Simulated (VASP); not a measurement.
# BiCl3 (Pmm2) in VASP: single point with PBEsol

Aim: the single point of BiCl3 with PBEsol.

Program: VASP 6.6.1. These are calculated values, not measurements. Logs are shortened: lines on timing, memory, paths and dates and some standing lists are left out, and cuts for length are marked.

### Step 1. The cell of the first run

Symmetry: Pmm2, No. 25, orthorhombic system. The conventional cell has a = 5.364 Å, b = 5.364 Å, c = 5.364 Å, α = 90.00°, β = 90.00°, γ = 90.00°. Bi (site symmetry mm2) has 6 Cl at 2.68 Å within 3.5 Å. Cl (site symmetry mm2) has 2 Bi at 2.68 Å within 3.5 Å. Cl (site symmetry mm2) has 2 Bi at 2.68 Å within 3.5 Å. Within 3.5 Å of Cl (site symmetry mm2) lie 2 Bi at 2.68 Å.

### Step 2. Single point, PBEsol (atom 3 (Cl) moved 0.12 Å along y)

INCAR reads:

```
SYSTEM = BiCl3
PREC     = Accurate       ! precision mode
ENCUT    = 520            ! plane-wave cutoff, eV
EDIFF    = 1E-6           ! SCF threshold, eV
ISMEAR   = 0              ! smearing method
SIGMA    = 0.05           ! smearing width, eV
LREAL    = .FALSE.        ! projectors in reciprocal space
LASPH    = .TRUE.         ! aspherical terms in the spheres
NELM     = 100            ! most SCF steps
ALGO     = Normal         ! electronic algorithm
ISIF     = 2              ! what is computed and relaxed
LWAVE    = .FALSE.        ! write WAVECAR
LCHARG   = .FALSE.        ! write CHGCAR
GGA      = PS             ! functional
NBANDS   = 26             ! bands
```

KPOINTS reads:

```
regular mesh
0
G
  6 6 6
  0 0 0
```

POSCAR reads:

```
BiCl3
1.0
    5.3639347775      0.0000000000      0.0000000000
    0.0000000000      5.3639347775      0.0000000000
    0.0000000000      0.0000000000      5.3639347775
Bi Cl
1 3
Direct
    0.0000000000      0.0000000000      0.0000000000
    0.5000000000      0.0000000000      0.0000000000
    0.0000000000      0.0223716367      0.5000000000
    0.0000000000      0.5000000000      0.0000000000
```

Potentials or basis: VASP PAW PBE potentials, release 64 (Bi_d, Cl).

Command:

```sh
cat potpaw_PBE.64/Bi_d/POTCAR potpaw_PBE.64/Cl/POTCAR > POTCAR
mpirun -np 1 vasp_std > vasp.out
```

OUTCAR:

```text
SYSTEM = BiCl3
   PREC = Accurate
   ENCUT = 520
   EDIFF = 1E-6
   ISMEAR = 0
   LREAL = .FALSE.
   LASPH = .TRUE.
   NELM = 100
   ISIF = 2
   GGA = PS

 ion  position               nearest neighbor table
   1  0.000  0.000  0.000-   2 2.68   4 2.68   4 2.68   2 2.68   3 2.68   3 2.68
   2  0.500  0.000  0.000-   1 2.68   1 2.68
   3  0.000  0.022  0.500-   1 2.68   1 2.68
   4  0.000  0.500  0.000-   1 2.68   1 2.68

  LATTYP: Found a simple cubic cell.
 ALAT       =     5.3639347775

  Lattice vectors:

 A1 = (   5.3639347775,   0.0000000000,   0.0000000000)
 A2 = (   0.0000000000,   5.3639347775,   0.0000000000)
 A3 = (   0.0000000000,   0.0000000000,   5.3639347775)

Analysis of symmetry for initial positions (statically):
=====================================================================
 Subroutine PRICEL returns:
 Original cell was already a primitive cell.

 Routine SETGRP: Setting up the symmetry group for a
 simple cubic supercell.

 Subroutine GETGRP returns: Found  4 space group operations
 (whereof  4 operations were pure point group operations)
 out of a pool of 48 trial point group operations.

The static configuration has the point symmetry C_2v.

Analysis of symmetry for dynamics (positions and initial velocities):
=====================================================================
 Subroutine PRICEL returns:
 Original cell was already a primitive cell.

 Routine SETGRP: Setting up the symmetry group for a
 simple cubic supercell.

 Subroutine GETGRP returns: Found  4 space group operations
 (whereof  4 operations were pure point group operations)
 out of a pool of 48 trial point group operations.

The dynamic configuration has the point symmetry C_2v.

 Subroutine INISYM returns: Found  4 space group operations
 (whereof  4 operations are pure point group operations),
 and found     1 'primitive' translations

----------------------------------------------------------------------------------------

                                     Primitive cell

  volume of cell :     154.3300

  direct lattice vectors                    reciprocal lattice vectors
     5.363934777  0.000000000  0.000000000     0.186430306  0.000000000  0.000000000
     0.000000000  5.363934777  0.000000000     0.000000000  0.186430306  0.000000000
     0.000000000  0.000000000  5.363934777     0.000000000  0.000000000  0.186430306

  length of vectors
     5.363934777  5.363934777  5.363934777     0.186430306  0.186430306  0.186430306

  position of ions in fractional coordinates (direct lattice)
     0.000000000  0.000000000  0.000000000
     0.500000000  0.000000000  0.000000000
     0.000000000  0.022371637  0.500000000
     0.000000000  0.500000000  0.000000000

  ion indices of the primitive-cell ions
   primitive index   ion index
                 1           1
                 2           2
                 3           3
                 4           4

----------------------------------------------------------------------------------------

 KPOINTS: regular mesh

Automatic generation of k-mesh.
 Grid dimensions read from file:
 generate k-points for:    6    6    6

 Generating k-lattice:

  Cartesian coordinates                     Fractional coordinates (reciprocal lattice)
     0.031071718  0.000000000  0.000000000     0.166666667  0.000000000  0.000000000
     0.000000000  0.031071718  0.000000000     0.000000000  0.166666667  0.000000000
     0.000000000  0.000000000  0.031071718     0.000000000  0.000000000  0.166666667

  Length of vectors
     0.031071718  0.031071718  0.031071718

  Shift w.r.t. Gamma in fractional coordinates (k-lattice)
     0.000000000  0.000000000  0.000000000

 Subroutine IBZKPT returns following result:
 ===========================================

 Found     64 irreducible k-points:

 Following reciprocal coordinates:
            Coordinates               Weight
  0.000000  0.000000  0.000000      1.000000
  0.166667  0.000000  0.000000      2.000000
  0.000000  0.166667  0.000000      2.000000
  0.000000  0.000000  0.166667      2.000000
  0.333333  0.000000  0.000000      2.000000
  0.000000  0.333333  0.000000      2.000000
[... 16 lines left out ...]
 -0.166667  0.500000  0.000000      2.000000
  0.500000  0.000000  0.166667      2.000000
 [... further k-points ...]
   k-points           NKPTS =     64   k-points in BZ     NKDIM =     64   number of bands    NBANDS=     26
   number of dos      NEDOS =    301   number of ions     NIONS =      4
   total plane-waves  NPLWV =  64000
   dimension x,y,z NGX =    40 NGY =   40 NGZ =   40
   dimension x,y,z NGXF=    80 NGYF=   80 NGZF=   80
   ions per type =               1   3
   NGX,Y,Z   is equivalent  to a cutoff of  12.40, 12.40, 12.40 a.u.
   NGXF,Y,Z  is equivalent  to a cutoff of  24.79, 24.79, 24.79 a.u.
 SYSTEM =  BiCl3
   PREC   = accura    normal or accurate (medium, high low for compatibility)
   ISTART =      0    job   : 0-new  1-cont  2-samecut
   ICHARG =      2    charge: 1-file 2-atom 10-const
   ISPIN  =      1    spin polarized calculation?
   LNONCOLLINEAR =      F non collinear calculations
   LSORBIT =      F    spin-orbit coupling
   LASPH  =      T    aspherical Exc in radial PAW
   ENCUT  =  520.0 eV  38.22 Ry    6.18 a.u.   9.97  9.97  9.97*2*pi/ulx,y,z
   NELM   =    100;   NELMIN=  2; NELMDL= -5     # of ELM steps
   EDIFF  = 0.1E-05   stopping-criterion for ELM
   LREAL  =      F    real-space projection
   EDIFFG = 0.1E-04   stopping-criterion for IOM
   NSW    =      0    number of steps for IOM
   IBRION =     -1    ionic relax: 0-MD 1-quasi-New 2-CG
   NFREE  =      0    steps in history (QN), initial steepest desc. (CG)
   ISIF   =      2    stress and relaxation
   ISYM   =      2    0-nonsym 1-usesym 2-fastsym
   POTIM  = 0.5000    time-step for ionic-motion
   TEBEG  =    0.0;   TEEND  =   0.0 temperature during run
   PSTRESS=    0.0 pullay stress
   NELECT =      36.0000    total number of electrons
   NUPDOWN=      -1.0000    fix difference up-down
   EMIN   =  10.00;   EMAX   =-10.00  energy-range for DOS
   EFERMI =   0.00;   METHOD = LEGACY
   ISMEAR =     0;   SIGMA  =   0.05  broadening in eV -4-tet -1-fermi 0-gaus
   EFERMI_NEDOS =   21; number of points for ismear=-14 and -15
   IALGO  =     38    algorithm
   IMIX   =      4    mixing-type and parameters
     AMIX     =   0.40;   BMIX     =  1.00
     AMIX_MAG =   1.60;   BMIX_MAG =  1.00
  volume/ion in A,a.u.               =      38.58       260.37
  Fermi-wavevector in a.u.,A,eV,Ry     =   1.007764  1.904398 13.817918  1.015588
  Thomas-Fermi vector in A             =   2.140589
   LORBIT       =      0    0 simple, 1 ext, 2 COOP (PROOUT), +10 PAW based schemes
   GGA     = PS    functional components
   LHFCALC =     F    Hartree Fock is set to
   AEXX    =    0.0000 exact exchange contribution
   IVDW    =     0    specifies the selected vdW correction
   LEPSILON=     F    determine dielectric tensor
   LRPA    =     F    only Hartree local field effects (RPA)
 non-spin polarized calculation
 Gauss-broadening in eV      SIGMA  =   0.05
  energy-cutoff  :      520.00
  volume of cell :      154.33
 maximum number of plane-waves:      4224
   NGX = 19   NGY = 19   NGZ = 19

 number of electron      36.0000009 magnetization

 Free energy of the ion-electron system (eV)
  ---------------------------------------------------
  ext. energy  EPLUGINS =         0.00000000
  ---------------------------------------------------
  free energy    TOTEN  =       -13.82038161 eV

  energy without entropy =      -13.82038161  energy(sigma->0) =      -13.82038161

 E-fermi :   0.0093     XC(G=0):  -6.9287

 val. band max:       -0.2652644615   @ k =   0.5000   0.5000   0.5000
 cond. band min:       0.8077703267   @ k =   0.5000   0.5000   0.5000
 fundamental gap:      1.0730347882
 Fermi energy:         0.0093324113

 k-point     1 :       0.0000    0.0000    0.0000
  band No.  band energies     occupation
      1     -23.4072      2.00000
      2     -23.4056      2.00000
      3     -23.3353      2.00000
      4     -23.3352      2.00000
      5     -23.3350      2.00000
      6     -15.5361      2.00000
[... 18 lines left out ...]
     25       7.1346      0.00000
     26       8.1209      0.00000

 k-point     2 :       0.1667    0.0000    0.0000
  band No.  band energies     occupation
      1     -23.4060      2.00000
      2     -23.4032      2.00000
      3     -23.3353      2.00000
      4     -23.3353      2.00000
      5     -23.3351      2.00000
      6     -15.4746      2.00000
[... 18 lines left out ...]
     25       7.4503      0.00000
     26       8.0461      0.00000

 k-point     3 :       0.0000    0.1667    0.0000
  band No.  band energies     occupation
      1     -23.4063      2.00000
      2     -23.4029      2.00000
      3     -23.3354      2.00000
      4     -23.3353      2.00000
      5     -23.3350      2.00000
      6     -15.4744      2.00000
[... 18 lines left out ...]
     25       7.5025      0.00000
     26       8.0432      0.00000

 k-point     4 :       0.0000    0.0000    0.1667
  band No.  band energies     occupation
      1     -23.4072      2.00000
      2     -23.4021      2.00000
      3     -23.3354      2.00000
      4     -23.3352      2.00000
      5     -23.3351      2.00000
      6     -15.4749      2.00000
[... 18 lines left out ...]
     25       7.4325      0.00000
     26       8.0390      0.00000
[... 496 lines left out ...]
      1     -23.4046      2.00000
      2     -23.3904      2.00000
      3     -23.3359      2.00000
      4     -23.3356      2.00000
      5     -23.3353      2.00000
      6     -15.1410      2.00000
[... 18 lines left out ...]
     25       8.3118      0.00000
     26       8.3877      0.00000

 k-point    23 :      -0.1667    0.5000    0.0000
  band No.  band energies     occupation
      1     -23.4035      2.00000
      2     -23.3913      2.00000
      3     -23.3358      2.00000
      4     -23.3358      2.00000
      5     -23.3351      2.00000
      6     -15.1358      2.00000
[... 18 lines left out ...]
     25       8.3794      0.00000
     26       8.3907      0.00000

 k-point    24 :       0.5000    0.0000    0.1667
  band No.  band energies     occupation
      1     -23.4036      2.00000
      2     -23.3913      2.00000
      3     -23.3357      2.00000
      4     -23.3357      2.00000
      5     -23.3354      2.00000
      6     -15.1371      2.00000
[... 18 lines left out ...]
     25       8.3447      0.00000
     26       8.3917      0.00000

 [... further k-points ...]
[... 5 lines left out ...]
  --------------------------------------------------------------------------------------
  -------------------------------------------------------------------------------------
  Total        0.0060243      0.0159819     -0.0610584      0.0000000      0.0000000      0.0000000
  in kB        0.0625410      0.1659162     -0.6338779      0.0000000      0.0000000      0.0000000
  external PRESSURE =      -0.1351402 kB  Pullay stress =       0.0000000 kB

 VOLUME and BASIS-vectors are now :
 -----------------------------------------------------------------------------
  energy-cutoff  :      520.00
  volume of cell :      154.33
      direct lattice vectors                 reciprocal lattice vectors
     5.363934777  0.000000000  0.000000000     0.186430306  0.000000000  0.000000000
     0.000000000  5.363934777  0.000000000     0.000000000  0.186430306  0.000000000
     0.000000000  0.000000000  5.363934777     0.000000000  0.000000000  0.186430306

 POSITION                                       TOTAL-FORCE (eV/Angst)
 -----------------------------------------------------------------------------------
      0.00000      0.00000      0.00000         0.000000     -0.008707      0.000000
      2.68197      0.00000      0.00000         0.000000     -0.005084      0.000000
      0.00000      0.12000      2.68197         0.000000     -0.020075      0.000000
      0.00000      2.68197      0.00000         0.000000      0.033866      0.000000
 -----------------------------------------------------------------------------------
    total drift:                                0.000000      0.000152      0.000000

  FREE ENERGIE OF THE ION-ELECTRON SYSTEM (eV)
  ---------------------------------------------------
  free  energy   TOTEN  =       -13.8203816138 eV

  energy  without entropy=      -13.8203816138  energy(sigma->0) =      -13.82038161
```

Wall time 3.8 min (1 thread of Intel Xeon Platinum 8259CL at 2.50GHz (Skylake/Cascade Lake), shared host); peak memory 0.37 GiB.

Results:

| Property | Result |
| --- | --- |
| Free energy | -13.8204 eV |
| Pressure | 0.0 GPa |
| Largest force | 0.034 eV/Å |
| Band gap on the k mesh | 1.07 eV |

Forces in eV/Å, atoms in the order of the input:
```
Bi   0.000 -0.009  0.000
Cl   0.000 -0.005  0.000
Cl   0.000 -0.020  0.000
Cl   0.000  0.034  0.000
```

Levels at points of the mesh, in eV from the valence-band top:
| k point | band 16 | band 17 | band 18 | band 19 | band 20 | band 21 |
| --- | --- | --- | --- | --- | --- | --- |
| (0.00, 0.00, 0.00) | -1.77 | -1.77 | -1.76 | 5.32 | 5.96 | 6.08 |
| (0.50, 0.00, 0.00) | -1.79 | -1.78 | -1.65 | 2.22 | 5.37 | 5.44 |
| (0.00, 0.50, 0.00) | -1.78 | -1.78 | -1.63 | 2.21 | 5.42 | 5.46 |
| (0.00, 0.00, 0.50) | -1.79 | -1.79 | -1.67 | 2.24 | 5.47 | 5.48 |
| (0.50, 0.50, 0.00) | -1.97 | -1.25 | -0.80 | 1.67 | 1.68 | 4.90 |
| (0.00, 0.50, 0.50) | -1.96 | -1.25 | -0.83 | 1.70 | 1.71 | 4.94 |
| (0.50, 0.00, 0.50) | -1.97 | -1.25 | -0.81 | 1.69 | 1.70 | 4.96 |
| (0.50, 0.50, 0.50) | -1.25 | -1.25 | 0.00 | 1.07 | 1.09 | 1.11 |

Caveat: the cell differs from its parent crystal (atom 3 (Cl) moved 0.12 Å along y); the PAW data sets were made with another functional, which shifts forces and pressure a little; spin-orbit coupling is left out, which moves the levels of the heavy elements. A k mesh can miss the band edges.
